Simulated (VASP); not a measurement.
These are PBE GGA, VASP's PBE PAW potentials (set 64) (plane waves; VASP) values and carry that method's errors.

The input files of a VASP run:

POSCAR:
```
Tc2C
1
    3.9636120000     0.0000000000     0.0000000000
   -1.9818060000     3.4325890000     0.0000000000
    0.0000000000     0.0000000000     4.8565140000
C Tc
2 4
Direct
  0.3333330000   0.6666670000   0.2500000000
  0.6666670000   0.3333330000   0.7500000000
  0.0000000000   0.0000000000   0.0000000000
  0.0000000000   0.0000000000   0.5000000000
  0.3333330000   0.6666670000   0.7500000000
  0.6666670000   0.3333330000   0.2500000000
```

### KPOINTS
```
Automatic mesh
0
Gamma
6 6 5
0 0 0
```

### INCAR
```
LASPH = .True.   # aspherical one-centre terms
LREAL = .False.   # projection in real space or not
ISMEAR = 0   # Gaussian
LCHARG = .False.
LMAXMIX = 4   # l cut-off of mixed one-centre charges
NELM = 100   # most electronic steps
SYSTEM = Tc2C
ALGO = Normal   # blocked Davidson
LWAVE = .False.
ENCUT = 400
EDIFF = 1E-6   # SCF stop (eV)
GGA = PE   # PBE
PREC = Accurate
ISIF = 2   # forces and stress, cell fixed
SIGMA = 0.1
```

POTCAR, in this order: C Tc_pv (PBE.64 set). Program: vasp_std.

**Question.** What will the output report for the number of irreducible k-points (NKPTS), largest plane-wave count, number of space-group operations, FFT grid (NGX, NGY, NGZ)?

**Answer.** 
```json
{
 "number of irreducible k-points (NKPTS)": "21",
 "largest_plane_wave_count": "1212",
 "number_of_space_group_operations": "24",
 "FFT grid (NGX, NGY, NGZ)": "28 × 28 × 32"
}
```

The structure was generated: Tc2C was put into an ordered model structure, which need not be its known phase. The cell was not relaxed at this level. The k-mesh is coarse (spacing up to 0.31 per Å, 2π included), so the numbers may not be converged in it.
